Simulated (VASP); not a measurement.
# ErAs (Pm-3m) in VASP: notebook, part 2 of 2

VASP 6.6.1. The steps go on from the part before.

## Step 4: Relaxation of cell and atoms, PBE

This run uses another cell than the first one, of 22.11 Å³/atom.

INCAR reads:

```
PREC     = Accurate       # precision mode
ENCUT    = 500            # plane-wave cutoff, eV
EDIFF    = 1E-7           # SCF threshold, eV
ISMEAR   = 0              # smearing method
SIGMA    = 0.1            # smearing width, eV
LREAL    = F              # projectors in reciprocal space
LASPH    = T              # aspherical terms in the spheres
NELM     = 200            # most SCF steps
ALGO     = Normal         # electronic algorithm
ISIF     = 3              # what is computed and relaxed
LWAVE    = F              # write WAVECAR
LCHARG   = F              # write CHGCAR
GGA      = PE             # functional
IBRION   = 2              # ionic algorithm
NSW      = 100            # ionic steps
EDIFFG   = -0.01          # ionic threshold
GGA_COMPAT= F            
NELMIN   = 4            
LMAXMIX  = 6              # l up to which the mixer works
```

KPOINTS reads:

```
regular mesh
0
Gamma
  16 16 16
```

POSCAR reads:

```
ErAs
1.0
    3.5364780323      0.0000000000      0.0000000000
    0.0000000000      3.5364780323      0.0000000000
    0.0000000000      0.0000000000      3.5364780323
Er As
1 1
Direct
    0.5000000000      0.5000000000      0.5000000000
    0.0000000000      0.0000000000      0.0000000000
```

Potentials or basis: VASP PAW PBE potentials, release 64 (Er_3, As), 4f in core.

The run is started by

```bash
cat potpaw_PBE.64/Er_3/POTCAR potpaw_PBE.64/As/POTCAR > POTCAR
mpirun -np 1 vasp_std > vasp.out
```

OUTCAR:

```text
PREC = Accurate
   ENCUT = 500
   EDIFF = 1E-7
   ISMEAR = 0
   LREAL = F
   LASPH = T
   NELM = 200
   ISIF = 3
   GGA = PE
   IBRION = 2
   NSW = 100
   EDIFFG = -0.01
   NELMIN = 4

 ion  position               nearest neighbor table
   1  0.500  0.500  0.500-   2 3.06   2 3.06   2 3.06   2 3.06   2 3.06   2 3.06   2 3.06   2 3.06

   2  0.000  0.000  0.000-   1 3.06   1 3.06   1 3.06   1 3.06   1 3.06   1 3.06   1 3.06   1 3.06

  LATTYP: Found a simple cubic cell.
 ALAT       =     3.5364780323

  Lattice vectors:

 A1 = (   3.5364780323,   0.0000000000,   0.0000000000)
 A2 = (   0.0000000000,   3.5364780323,   0.0000000000)
 A3 = (   0.0000000000,   0.0000000000,   3.5364780323)

Analysis of symmetry for initial positions (statically):
=====================================================================
 Subroutine PRICEL returns:
 Original cell was already a primitive cell.

 Routine SETGRP: Setting up the symmetry group for a
 simple cubic supercell.

 Subroutine GETGRP returns: Found 48 space group operations
 (whereof 48 operations were pure point group operations)
 out of a pool of 48 trial point group operations.

The static configuration has the point symmetry O_h .

Analysis of symmetry for dynamics (positions and initial velocities):
=====================================================================
 Subroutine PRICEL returns:
 Original cell was already a primitive cell.

 Routine SETGRP: Setting up the symmetry group for a
 simple cubic supercell.

 Subroutine GETGRP returns: Found 48 space group operations
 (whereof 48 operations were pure point group operations)
 out of a pool of 48 trial point group operations.

The dynamic configuration has the point symmetry O_h .

 Subroutine INISYM returns: Found 48 space group operations
 (whereof 48 operations are pure point group operations),
 and found     1 'primitive' translations

[... 127 lines left out ...]
 Gauss-broadening in eV      SIGMA  =   0.10
  energy-cutoff  :      500.00
  volume of cell :       44.23
 maximum number of plane-waves:      1145
 NGX is ok and might be reduce to    28
   NGX = 13   NGY = 13   NGZ = 13

--------------------------------------- Ionic step        1  -------------------------------------------

 number of electron      14.0000001 magnetization

 Free energy of the ion-electron system (eV)
  ---------------------------------------------------
  ext. energy  EPLUGINS =         0.00000000
  ---------------------------------------------------
  free energy    TOTEN  =       -11.20183672 eV

  energy without entropy =      -11.19741234  energy(sigma->0) =      -11.19962453

------------------------ aborting loop because EDIFF is reached ----------------------------------------

  FORCE on cell =-STRESS in cart. coord.  units (eV):
  Direction    XX          YY          ZZ          XY          YZ          ZX
  --------------------------------------------------------------------------------------
  -------------------------------------------------------------------------------------
  Total        0.1828629      0.1828629      0.1828629      0.0000000      0.0000000      0.0000000
  in kB        6.6240465      6.6240465      6.6240465      0.0000000      0.0000000      0.0000000
  external PRESSURE =       6.6240465 kB  Pullay stress =       0.0000000 kB
[... 59 lines left out ...]
--------------------------------------- Ionic step        3  -------------------------------------------

 number of electron      14.0000001 magnetization

 Free energy of the ion-electron system (eV)
  ---------------------------------------------------
  ext. energy  EPLUGINS =         0.00000000
  ---------------------------------------------------
  free energy    TOTEN  =       -11.20256490 eV

  energy without entropy =      -11.19816342  energy(sigma->0) =      -11.20036416

 E-fermi :   4.9887     XC(G=0): -10.6222

 val. band max:        4.9816416336   @ k =   0.1875   0.0625   0.0000
 cond. band min:       4.9977039693   @ k =   0.1250   0.1250   0.0000
 fundamental gap:      0.0160623356
 Fermi energy:         4.9886787598

 k-point     1 :       0.0000    0.0000    0.0000
  band No.  band energies     occupation
      1     -19.9323      2.00000
      2     -19.9323      2.00000
      3     -19.9323      2.00000
      4      -6.9238      2.00000
      5       4.2586      2.00000
      6       4.2586      2.00000
      7       5.2772      0.00005
      8       5.2772      0.00005
      9       5.2772      0.00005
     10       7.6835      0.00000
     11       9.1624      0.00000
[... 309 lines left out ...]
 k-point    24 :       0.5000    0.1250    0.0000
  band No.  band energies     occupation
      1     -20.2455      2.00000
      2     -19.9455      2.00000
      3     -19.8972      2.00000
      4      -5.3209      2.00000
      5      -0.4606      2.00000
      6       3.6589      2.00000
      7       4.3010      2.00000
      8       5.3740      0.00000
      9       9.0167      0.00000
     10       9.8712      0.00000
     11      10.1099      0.00000

 [... further k-points ...]
[... 5 lines left out ...]
  --------------------------------------------------------------------------------------
  -------------------------------------------------------------------------------------
  Total       -0.0000571     -0.0000571     -0.0000571      0.0000000      0.0000000     -0.0000000
  in kB       -0.0020512     -0.0020512     -0.0020512      0.0000000      0.0000000     -0.0000000
  external PRESSURE =      -0.0020512 kB  Pullay stress =       0.0000000 kB
[... 17 lines left out ...]
  FREE ENERGIE OF THE ION-ELECTRON SYSTEM (eV)
  ---------------------------------------------------
  free  energy   TOTEN  =       -11.2025648998 eV

  energy  without entropy=      -11.1981634193  energy(sigma->0) =      -11.20036416

 reached required accuracy - stopping structural energy minimisation
```

OSZICAR:

```text
N       E                     dE             d eps       ncg     rms          rms(c)
DAV:   1     0.258342385507E+02    0.25834E+02   -0.65433E+03  5526   0.122E+03
DAV:   2    -0.970177036336E+01   -0.35536E+02   -0.33245E+02  5914   0.311E+02
[... 22 lines left out ...]
DAV:   1    -0.112036083650E+02   -0.13417E-02   -0.22702E-02  5457   0.240E+00    0.220E-01
DAV:   2    -0.112028706503E+02    0.73771E-03   -0.78610E-04  5485   0.428E-01    0.115E-01
DAV:   3    -0.112025613014E+02    0.30935E-03   -0.80680E-04  5876   0.486E-01    0.522E-02
DAV:   4    -0.112025626171E+02   -0.13157E-05   -0.93137E-06  5146   0.288E-02    0.435E-02
DAV:   5    -0.112025648921E+02   -0.22750E-05   -0.42017E-06  5308   0.267E-02    0.469E-03
DAV:   6    -0.112025648998E+02   -0.77265E-08   -0.14144E-07  3344   0.746E-03
   3 F= -.11202565E+02 E0= -.11200364E+02  d E =-.728178E-03
```

Wall time 4 min (1 thread of Intel Xeon 8259CL, shared host); peak memory 0.25 GiB.

Results:

* Free energy: -11.2026 eV
* Relaxed volume: 22.29 Å³/atom
* Relaxed cell: a = 3.546 Å, b = 3.546 Å, c = 3.546 Å, α = 90.00°, β = 90.00°, γ = 90.00°
* Space group after relaxing (to 0.1 Å): Pm-3m (No. 221)
* Energy gained by relaxing: 0.4 meV/atom
* Ionic steps: 3
* Pressure after relaxing: 0.0 GPa
* Band gap on the k mesh: zero (bands 7 and 8 overlap by 0.59 eV)

Step by step:
| step | energy change (eV) | largest force (eV/Å) | pressure (GPa) | volume (Å³) |
| --- | --- | --- | --- | --- |
| 1 | 0.0000 | 0.0000 | 0.66 | 44.23 |
| 2 | -0.0004 | 0.0000 | -0.39 | 44.82 |
| 3 | -0.0007 | 0.0000 | 0.00 | 44.58 |

Final structure:
```
Er As
1.0
     3.54592    0.00000    0.00000
     0.00000    3.54592    0.00000
     0.00000    0.00000    3.54592
Er As
1 1
Cartesian
  1.7730 1.7730 1.7730
  0.0000 0.0000 0.0000
```

Levels at points of the mesh, in eV from the Fermi level:
```
           k point  band 5  band 6  band 7  band 8  band 9  band 10
(0.00, 0.00, 0.00)   -0.73   -0.73    0.29    0.29    0.29     2.69
(0.50, 0.00, 0.00)   -5.70   -0.86   -0.86    0.26    4.60     5.30
(0.50, 0.50, 0.00)   -3.17   -3.17   -0.98    1.48    2.20     2.20
(0.50, 0.50, 0.50)   -4.22   -4.22   -4.22    3.94    3.94     3.94
```

Caveat: spin-orbit coupling is left out, which moves the levels of the heavy elements; the 4f electrons are frozen in the core, so they carry no moment and show no levels.

## Step 5: Overview

```csv
task,cell,k mesh,gap on the mesh (eV),pressure (GPa),relaxed volume (Å³/atom)
relaxation of cell and atoms,"relaxed from a = 3.630 Å, 2 atoms",6 × 6 × 6,none,0.0,22.31
single point,"a = 3.535 Å, 2 atoms",16 × 16 × 16,none,0.7,-
relaxation of cell and atoms,"relaxed from a = 3.536 Å, 2 atoms",16 × 16 × 16,none,0.0,22.29
```

Alike in all rows: level PBE; potentials or basis VASP PAW PBE potentials, release 64 (Er_3, As), 4f in core; no spin polarisation; cutoff (eV) 500; smearing gaussian 0.1 eV.

Caveats: spin-orbit coupling is left out, which moves the levels of the heavy elements; the 4f electrons are frozen in the core, so they carry no moment and show no levels.

Absolute energies hang on the potentials; compare differences alone.

The gap in the log of VASP goes by the Fermi energy; the results here count the filled bands.